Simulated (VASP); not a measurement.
Here is the system:

```
CELL_PARAMETERS angstrom
      1.80540    -3.12704     0.00000
      1.80540     3.12704     0.00000
      0.00000     0.00000     6.13020
ATOMIC_POSITIONS crystal
  Ti 0.00000 0.00000 0.00000
  Se 0.33333 0.66667 0.25500
  Se 0.66667 0.33333 0.74500
```

These are PBE GGA + U (Dudarev), VASP's PBE PAW potentials (set 64) (plane waves; VASP) values and carry that method's errors. Settings: 400 eV cut-off, 9×9×5 Γ-centred mesh, first-order Methfessel-Paxton smearing of 0.10 eV, potentials Ti_sv Se, U − J: Ti 3.00 eV.

Question: Give the stress tensor in GPa (positive for a compressed cell).

Answer: 
```
-1.29   0.00   0.00
 0.00  -1.29   0.00
 0.00   0.00  -0.93
```
The pressure is its mean diagonal, -1.17 GPa.

The compound is TiSe2 in the 1T layered structure. The cell was not relaxed at this level. The run is one of a series of settings (LDAU = .TRUE., LDAUJ = 0 0, LDAUL = 2 -1, LDAUTYPE = 2, LDAUU = 3.0 0 against the base run), some of them coarse on purpose.
